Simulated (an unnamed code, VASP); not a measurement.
# TeMoS in two plane-wave programs, part 2 of 3

Aim: how closely do two programs agree when they are given the same cell, functional and k mesh? The cell is taken from a series of runs on this material, whose earlier steps may have relaxed, scaled, displaced or heated it; both programs get it as it stands.

VASP 6.6.1 and the unnamed code.

So far: The structure; VASP: zone-centre phonons, PBEsol, pair 1.

## (3) the unnamed code: zone-centre phonons, PBEsol, pair 1

Level of this step: the unnamed code beside VASP: Kohn-Sham DFT, plane waves, PBEsol (unnamed code).

The unnamed code runs on its PAW soft_1 files.

The same cell, functional and mesh now go to the unnamed code, which takes its cutoff from its data sets.

input.yaml

```yaml
crystal:
  lattice:
    - [3.4468959973, 0.0, 0.0]
    - [-1.7234479987, 2.8702879788, 0.0]
    - [0.0, 0.0, 30.4]
  atoms:
    - { symbol: Mo, position: [0.3313838668, 0.6627677336, 0.3325044318] }
    - { symbol: S, position: [0.6677174217, 0.3354348435, 0.3800512917] }
    - { symbol: Te, position: [0.6675653781, 0.3351307562, 0.2709969081] }
  periodic: [true, true, false]
kpoints:
  mp_grid: { grid: [9, 9, 1] }
hamiltonian:
  xc: pbesol
  pseudopotentials: { kind: paw, paw: { folder: soft_1 }, xc_functional: pbe }
scf:
  occupations: { method: fixed }
output:
  eigenvalues: true
phonons:
  method: dfpt
```

Run with:

```
> dft run input.yaml --threads 4 --pin off --max-ram 16384MiB --backend cpu --events-out ev --progress --plain --runs-dir out
```

Numbers of over 12 decimals in the logs are rounded to 6 here.

Log:

```text
zone centre: on kpoints.mp_grid the ground state, and the responses unless they are solved on pairs of k-points, stand on 25 of the mesh's 81 k-points, reduced under 2 symmetry operations, with k and −k counted as one. Each operation leaves every solved displacement unchanged or reverses it
Engine: dft, x86_64-unknown-linux-gnu
Pseudopotentials: kind: paw
Pseudopotential: Mo, paw, valence charge 14, recommended cutoff 420 eV (normal), soft_1/Mo.paw
Pseudopotential: S, paw, valence charge 6, recommended cutoff 420 eV (normal), soft_1/S.paw
Pseudopotential: Te, paw, valence charge 16, recommended cutoff 420 eV (normal), soft_1/Te.paw
Functional definition: PBEsol
  exchange = pbesol_x
  correlation = pbesol_c
Crystal: 3 atoms, lattice volume = 300.765 Å³
Basis set: ecut = 420 eV, 5909 PW (Γ), exchange–correlation on 48×48×432 points (8 copies of the dense FFT grid, shifted against one another)
Bands: 22, of which v1, the nominal top of the filled ones, is band 18 counted from 1 (17 counted from 0)
Symmetry: 2 space group operations
k-points: 25 of 81 (time reversal used)
Non-local potential: Mo, projectors of the file, l = 0: 3, l = 1: 2, l = 2: 2, l = 3: 1
Non-local potential: S, projectors of the file, l = 0: 2, l = 1: 2, l = 2: 1
Non-local potential: Te, projectors of the file, l = 0: 2, l = 1: 2, l = 2: 2, l = 3: 1
PAW form: soft (Blöchl's): semilocal exchange-correlation on the pseudo side does not see the compensation charge
PAW frozen core: Mo, regenerated for the run's functional, and the local potential with it (the file was generated under x = pbe(κ = 0.804, μ = 0.219515), c = pbe(β = 0.066725))
PAW frozen core: S, regenerated for the run's functional, and the local potential with it (the file was generated under x = pbe(κ = 0.804, μ = 0.219515), c = pbe(β = 0.066725))
PAW frozen core: Te, regenerated for the run's functional, and the local potential with it (the file was generated under x = pbe(κ = 0.804, μ = 0.219515), c = pbe(β = 0.066725))
PAW one-centre angular grid: Mo, 590 points (default); XC on 64 Gauss nodes
PAW one-centre angular grid: S, 110 points (default); XC on 64 Gauss nodes
PAW one-centre angular grid: Te, 590 points (default); XC on 64 Gauss nodes
Initial density: superposition of atomic densities (neutral atoms: chi_scale 0, normalization atom)
Initial wavefunctions: pseudopotential atomic-orbital guess
Functional: x = pbesol(κ = 0.804, μ = 0.123457), c = pbesol(β = 0.046)
SCF iter   1: F=—  HF=-12686.792132 eV  |F-HF|=—  |Δ(HF+E_count)|=         —  Δρ=3.17e-2  dr2=5.30e0  ethr=3.10e-3  ⟨swp⟩=8.0  Hψ=3418  notcnv=0  defer=45
preconditioner: auto → Resta (q_TF=auto, 1.915 Å⁻¹)  ε∞=2.3  [insulator: Δε(μ)=1.200 eV  Ē_g=8.010 eV  n_scr=18 (ndim 8)  ℏωp=9.1 eV  f_vac=0.753  ε∞_Penn≈2.3  vacuum switching on, ρ_ref=4.7e-3 e/Å³]
SCF iter   2: F=—  HF=-12686.281075 eV  |F-HF|=—  |Δ(HF+E_count)|=   5.11e-1  Δρ=2.25e-2  dr2=5.86e0  ethr=3.10e-3  ⟨swp⟩=5.0  Hψ=1728  notcnv=0  defer=48
SCF iter   3: F=—  HF=-12685.644584 eV  |F-HF|=—  |Δ(HF+E_count)|=   6.36e-1  Δρ=9.13e-3  dr2=3.48e-1  ethr=3.10e-3  ⟨swp⟩=4.6  Hψ=1363  notcnv=0  defer=46
SCF iter   4: F=—  HF=-12685.599478 eV  |F-HF|=—  |Δ(HF+E_count)|=   4.51e-2  Δρ=3.94e-3  dr2=1.66e-1  ethr=9.67e-4  ⟨swp⟩=3.9  Hψ=1023  notcnv=0  defer=50
SCF iter   5: F=—  HF=-12685.587389 eV  |F-HF|=—  |Δ(HF+E_count)|=   1.21e-2  Δρ=2.03e-3  dr2=3.41e-2  ethr=4.62e-4  ⟨swp⟩=3.6  Hψ=930  notcnv=0  defer=49
SCF iter   6: F=—  HF=-12685.584889 eV  |F-HF|=—  |Δ(HF+E_count)|=   2.50e-3  Δρ=8.48e-4  dr2=4.08e-3  ethr=9.48e-5  ⟨swp⟩=2.9  Hψ=850  notcnv=0  defer=50
SCF iter   7: F=—  HF=-12685.584866 eV  |F-HF|=—  |Δ(HF+E_count)|=   2.32e-5  Δρ=1.57e-4  dr2=7.12e-5  ethr=1.13e-5  ⟨swp⟩=3.8  Hψ=1089  notcnv=0  defer=50
SCF iter   8: F=—  HF=-12685.584919 eV  |F-HF|=—  |Δ(HF+E_count)|=   5.36e-5  Δρ=5.65e-5  dr2=2.37e-5  ethr=1.98e-7  ⟨swp⟩=3.9  Hψ=1294  notcnv=0  defer=50
SCF iter   9: F=—  HF=-12685.584923 eV  |F-HF|=—  |Δ(HF+E_count)|=   3.76e-6  Δρ=9.72e-6  dr2=4.96e-7  ethr=6.59e-8  ⟨swp⟩=2.6  Hψ=833  notcnv=0  defer=50
SCF iter  10: F=—  HF=-12685.584916 eV  |F-HF|=—  |Δ(HF+E_count)|=   7.13e-6  Δρ=4.36e-6  dr2=8.40e-8  ethr=1.38e-9  ⟨swp⟩=3.6  Hψ=1164  notcnv=0  defer=49
SCF iter  11: F=—  HF=-12685.584916 eV  |F-HF|=—  |Δ(HF+E_count)|=   1.00e-8  Δρ=1.27e-6  dr2=1.06e-8  ethr=2.33e-10  ⟨swp⟩=3.4  Hψ=1142  notcnv=0  defer=49
SCF iter  12: F=—  HF=-12685.584916 eV  |F-HF|=—  |Δ(HF+E_count)|=  7.82e-11  Δρ=5.27e-7  dr2=2.63e-9  ethr=2.96e-11  ⟨swp⟩=3.4  Hψ=990  notcnv=0  defer=49
SCF iter  13: F=—  HF=-12685.584916 eV  |F-HF|=—  |Δ(HF+E_count)|=  1.44e-10  Δρ=1.26e-7  dr2=4.11e-10  ethr=7.32e-12  ⟨swp⟩=3.1  Hψ=933  notcnv=0  defer=49
SCF iter  14: F=—  HF=-12685.584916 eV  |F-HF|=—  |Δ(HF+E_count)|=  6.18e-11  Δρ=1.04e-7  dr2=4.65e-10  ethr=1.00e-12  ⟨swp⟩=20.8  Hψ=5945  notcnv=0
SCF iter  15: F=-12685.584916 eV  HF=-12685.584916 eV  |F-HF|=6.91e-11  |Δ(HF+E_count)|=  2.55e-11  Δρ=3.33e-8  dr2=3.31e-11  ethr=1.00e-12  ⟨swp⟩=9.0  Hψ=3301  notcnv=0
SCF 1 converged in 15 iterations: F = -12685.584916 eV  dr2 = 3.31e-11
  greatest PAW one-centre occupation: 0.999 electrons in one spin orbital (limit 2), on the Mo atom at site 0 (counted from 0), in its partial waves of l = 0
DFPT response loops at Γ: preconditioner auto → none (the input reference at scf.mixing.eps_inf says where Resta's filter doesn't serve); β = 0.50; Broyden in place of MSR1
SCF converged after 15 iterations
Free energy (F): -12685.584916 eV
Harris-Foulkes:  -12685.584916 eV  (|F-HF|=6.91e-11)
Internal energy: -12685.584916 eV  (E = F + TS)
E sigma→0 (E₀):  -12685.584916 eV
Fermi energy:    -5.098360 eV
--- Per-component energies (eV) ---
  E_band       = -976.349905
  E_kinetic    = 700.309389
  E_local      = -74301.188935  (includes V_loc(G=0)·N_el)
  E_nonlocal   = 254.226664
  E_hartree    = 36670.804360
  E_xc         = -384.497866
  E_vxc        = -403.371431  (∫ρ·V_xc dr)
  E_paw        = -8340.919034  (= ΣΔE_a)
  E_vpaw       = -567.934160  (= ΣTr[D̂ρ^β])
  E_aug_tail   = 0.000131  (compensation charges beyond the density's cutoff)
  E_ewald      = 32715.034314
  E_core_change = 0.646061  (= ΣΔE_core)
  E_smearing   = -0.000000  (= −TS)
  E_closure    = 0.000000  (closes the sum)
  Σ components = -12685.584916   (vs F -12685.584916, Δ=0.00e0)
--- Band table (eV; the first three rows and the last of 25) ---
  k-point 0: bands = [... 14 lower, -7.6316, -6.5007, -6.2300, -5.0984, -2.8328, -2.6359 (-2.6359°), -1.9223, -1.5538]
  k-point 1: bands = [... 14 lower, -7.5394, -6.6667, -6.4349, -5.1768, -2.8997, -2.7769, -2.4649, -2.1015]
  k-point 2: bands = [... 14 lower, -8.0383, -6.8371, -6.7940, -5.6428, -3.6456, -3.1917, -2.7362, -1.9225]
  k-point 24: bands = [... 14 lower, -8.4100, -7.9543, -6.8616, -5.8268, -3.9277, -3.6987, -2.5895, -1.6930]
  ° read free of the cell's end (the report's vacuum.weakly_bound_levels)
--- Phonons (Γ-DFPT): 9 representative perturbations + reference, on 25 of 81 k-points (Σ response iterations 38) ---
  k mesh reduced under 2 symmetry operations, with k and −k counted as one. Each operation leaves every solved displacement unchanged or reverses it
  ASR residual: 4.245e-5 → 0.000e0 eV/Å²; symmetrization residual: 2.024e-5 eV/Å²
  ASR residual per site (eV/Å²): 2.40e-5 2.50e-5 4.25e-5
  Γ frequencies (cm⁻¹): 0.00 0.00 0.00 160.48 161.96 231.85 323.16 330.84 407.05
  non-analytic LO–TO correction: not included (Born effective charges unavailable; polar crystals: no LO–TO splitting at Γ)
```

The job ended after 27 s (4 threads of Intel Xeon 6975P-C (Granite Rapids), shared host; peak memory 1.1 GiB).

Reading the cycles: dr2 is the Hartree energy of the density residual (eV), the measure of convergence; HF is the Harris–Foulkes estimate of the energy, which meets the free energy F at convergence.

## (4) Side by side

Known differences besides the potentials themselves: fixed occupations in the unnamed code, narrow Gaussian smearing in VASP; the unnamed code cuts the interaction across the vacuum, VASP repeats the sheet without a dipole correction; the data sets hold 36 valence electrons in the unnamed code (on its PAW soft_1 files) and 26 in VASP; the cutoff is 420 eV in the unnamed code and 500 eV in VASP; the unnamed code makes its cores anew for this functional, VASP keeps those of its PBE data sets. Total energies have different zeros and are not compared.

Compared:

| quantity | unnamed code | VASP | difference |
| --- | --- | --- | --- |
| optical mode 1 (cm⁻¹) | 160.5 | 160.6 | -0.10 % |
| optical mode 2 (cm⁻¹) | 162.0 | 162.0 | -0.06 % |
| optical mode 3 (cm⁻¹) | 231.8 | 232.8 | -0.40 % |
| optical mode 4 (cm⁻¹) | 323.2 | 323.1 | +0.03 % |
| optical mode 5 (cm⁻¹) | 330.8 | 330.6 | +0.06 % |
| optical mode 6 (cm⁻¹) | 407.1 | 407.3 | -0.06 % |

Modes are paired by rising frequency, not by their patterns, so a pair may set unlike modes beside each other; they are those without the splitting of longitudinal modes. Where the cell holds vacuum, a pressure given here is an average over it and none of the material.

## (5) VASP: zone-centre phonons, PBEsol, pair 2

Second derivatives magnify differences that forces hide, and they need a tight electronic threshold.

INCAR

```
SYSTEM = TeMoS
PREC = Accurate
ENCUT = 500
EDIFF = 1E-08
NELM = 120
ISMEAR = 0
SIGMA = 0.01
LREAL = .FALSE.
ALGO = Normal
GGA = PS
NBANDS = 19
LASPH = .TRUE.
LORBIT = 11
LWAVE = .FALSE.
LCHARG = .FALSE.
ISIF = 2
IBRION = 8
GGA_COMPAT = .FALSE.
EFERMI = MIDGAP
NELMDL = -8
KPAR = 2
```

POSCAR

```
TeMoS
1.0
    3.3143230745      0.0000000000      0.0000000000
   -1.6571615372      2.9850994980      0.0000000000
    0.0000000000      0.0000000000     30.4000000000
Mo S Te
1 1 1
Direct
    0.3350450619      0.6700901238      0.3325055819
    0.6657197937      0.3314395875      0.3800522713
    0.6659018110      0.3318036220      0.2709947786
```

KPOINTS

```
Automatic mesh
0
Gamma
9 9 1
0 0 0
```

Potentials, in the order of the species: Mo_sv, S and Te (PBE family, release 64).

Run with:

```
> mpirun -np 2 vasp_std
```

Log:

```text
[banner, memory and clock lines left out]
running    2 mpi-ranks, on    1 nodes
[...]
[... a notice as in an earlier step ...]

 LDA part: xc-table for (Slater+PW92), standard interpolation
 POSCAR, INCAR and KPOINTS ok, starting setup
[...]
entering main loop
       N       E                     dE             d eps       ncg     rms          rms(c)
DAV:   1     0.142063963234E+03    0.14206E+03   -0.12192E+04  1342   0.974E+02
DAV:   2    -0.959798001031E+01   -0.15166E+03   -0.14888E+03  1341   0.203E+02
DAV:   3    -0.222877394051E+02   -0.12690E+02   -0.12626E+02  1328   0.534E+01
DAV:   4    -0.225000999997E+02   -0.21236E+00   -0.21171E+00  1445   0.743E+00
[...]
DAV:  30    -0.212754784057E+02   -0.12463E-06   -0.68447E-11   838   0.795E-05    0.712E-05
DAV:  31    -0.212754784356E+02   -0.29857E-07    0.71508E-10   720   0.523E-05    0.311E-05
DAV:  32    -0.212754784431E+02   -0.75092E-08    0.82643E-10   609   0.254E-05
   1 F= -.21275478E+02 E0= -.21275478E+02  d E =0.000000E+00
[...]
RMM:  11    -0.356909560131E-01    0.13556E-07   -0.32778E-09  1704   0.201E-05    0.726E-06
RMM:  12    -0.356909428964E-01    0.13117E-07   -0.19940E-09  1653   0.113E-05    0.249E-06
RMM:  13    -0.356909444920E-01   -0.15957E-08   -0.26213E-09  1487   0.538E-06    0.153E-06
 first order change of Fermi-energy  -0.56804E-01
 force on displaced ion       3 direction 2 :  -0.000  -6.626  -0.380
 Linear response progress:
  Degree of freedom:   9/  9
       N       E                     dE             d eps       ncg     rms          rms(c)
RMM:   1    -0.955506568780E-01   -0.95551E-01    0.41985E-03  2375   0.105E+00
RMM:   2    -0.904099107359E-01    0.51407E-02   -0.55493E-03  1641   0.331E-01    0.193E-01
RMM:   3    -0.903116311148E-01    0.98280E-04   -0.79167E-04  1483   0.154E-01    0.179E-01
RMM:   4    -0.902805236183E-01    0.31107E-04   -0.10815E-04  1520   0.621E-02    0.123E-01
[...]
RMM:  19    -0.903282034337E-01   -0.23078E-07    0.54406E-08  1733   0.196E-05    0.103E-05
RMM:  20    -0.903282250193E-01   -0.21586E-07    0.16950E-08  1731   0.199E-05    0.821E-06
RMM:  21    -0.903282245790E-01    0.44030E-09    0.15647E-08  1642   0.988E-06    0.190E-06
 first order change of Fermi-energy  -0.11111E+01
 force on displaced ion       3 direction 3 :  -0.000  -0.380 -12.916
 Linear response finished
```

OUTCAR, selected parts (step 5):

```text
  Total       -0.5104189     -2.4411894      0.0447053     -0.0000000      0.0024913      0.0000000
  in kB       -2.7190058    -13.0042353      0.2381453     -0.0000000      0.0132714      0.0000000
  external PRESSURE =      -5.1616986 kB  Pullay stress =       0.0000000 kB

 POSITION                                       TOTAL-FORCE (eV/Angst)
 -----------------------------------------------------------------------------------
      0.00000      2.00029     10.10817         0.000000      0.000278      0.026926
      1.65716      0.98938     11.55359         0.000000      0.000673      0.004179
      1.65716      0.99047      8.23824        -0.000000     -0.000951     -0.031105
 -----------------------------------------------------------------------------------
    total drift:                                0.000015     -0.000157     -0.000079

[... 1 part as in an earlier step ...]

[... 1 further part left out ...]
```

## (6) the unnamed code: zone-centre phonons, PBEsol, pair 2

The same cell, functional and mesh now go to the unnamed code, which takes its cutoff from its data sets.

The cell is taken from a series of runs on this material, whose earlier steps may have relaxed, scaled, displaced or heated it; both programs get it as it stands.

input.yaml, the sections that differ from step 3:

```yaml
crystal:
  lattice:
    - [3.3143230745, 0.0, 0.0]
    - [-1.6571615372, 2.985099498, 0.0]
    - [0.0, 0.0, 30.4]
  atoms:
    - { symbol: Mo, position: [0.3350450619, 0.6700901238, 0.3325055819] }
    - { symbol: S, position: [0.6657197937, 0.3314395875, 0.3800522713] }
    - { symbol: Te, position: [0.665901811, 0.331803622, 0.2709947786] }
  periodic: [true, true, false]
# kpoints, hamiltonian, scf, output, phonons: as in step 3
```

Run with:

```
> dft run input.yaml --threads 4 --pin off --max-ram 16384MiB --backend cpu --events-out ev --progress --plain --runs-dir out
```

Log:

```text
[...]
Crystal: 3 atoms, lattice volume = 300.765 Å³
Basis set: ecut = 420 eV, 5909 PW (Γ), exchange–correlation on 48×48×432 points (8 copies of the dense FFT grid, shifted against one another)
Bands: 22, of which v1, the nominal top of the filled ones, is band 18 counted from 1 (17 counted from 0)
Symmetry: 2 space group operations
k-points: 25 of 81 (time reversal used)
[...]
k-point 2: bands = [... 14 lower, -7.8383, -7.0046, -6.4050, -5.7430, -3.8216, -2.8168, -2.7574, -1.6892]
  k-point 24: bands = [... 14 lower, -8.5084, -7.7536, -6.8115, -5.9487, -4.0018, -3.2978, -2.7479, -1.5454]
  ° read free of the cell's end (the report's vacuum.weakly_bound_levels)
[...]
ASR residual: 1.610e-4 → 0.000e0 eV/Å²; symmetrization residual: 1.540e-5 eV/Å²
  ASR residual per site (eV/Å²): 1.61e-4 3.52e-5 3.34e-5
  Γ frequencies (cm⁻¹): 0.00 0.00 0.00 160.12 162.28 231.82 322.34 331.77 406.89
[...]
[key lines of the parts left out:]
SCF converged after 15 iterations
Free energy (F): -12685.583829 eV
Fermi energy:    -5.099511 eV
```

The job ended after 25 s (4 threads of Intel Xeon 6975P-C (Granite Rapids), shared host; peak memory 1.1 GiB).

## (7) Comparison

What differs besides the data sets and the points named for the pairs above, as far as they apply: the data sets hold 36 valence electrons in the unnamed code (on its PAW soft_1 files) and 26 in VASP. Total energies have different zeros and are not compared.

Both answers:

| quantity | unnamed code | VASP | difference |
| --- | --- | --- | --- |
| optical mode 1 (cm⁻¹) | 160.1 | 160.3 | -0.12 % |
| optical mode 2 (cm⁻¹) | 162.3 | 162.4 | -0.05 % |
| optical mode 3 (cm⁻¹) | 231.8 | 232.8 | -0.40 % |
| optical mode 4 (cm⁻¹) | 322.3 | 322.2 | +0.04 % |
| optical mode 5 (cm⁻¹) | 331.8 | 331.5 | +0.07 % |
| optical mode 6 (cm⁻¹) | 406.9 | 407.2 | -0.07 % |

Modes are paired by rising frequency, not by their patterns, so a pair may set unlike modes beside each other; they are those without the splitting of longitudinal modes. Where the cell holds vacuum, a pressure given here is an average over it and none of the material.

(Continued in part 3 of 3.)

[Lines on the potential files, build, host, timing and source positions are cut from VASP's logs without a mark.]

[Logs are printed without paths, hosts, clocks, repeated set-up lines and the standing remarks that a program may print on its own settings, such as how far it seeks lower states.]

[Hosts, paths, dates, database ids (printed as entryN), source tags and the programs' standing remarks are cut or masked in the printed files.]

[VASP runs that did not converge can be left out without a line of their own.]
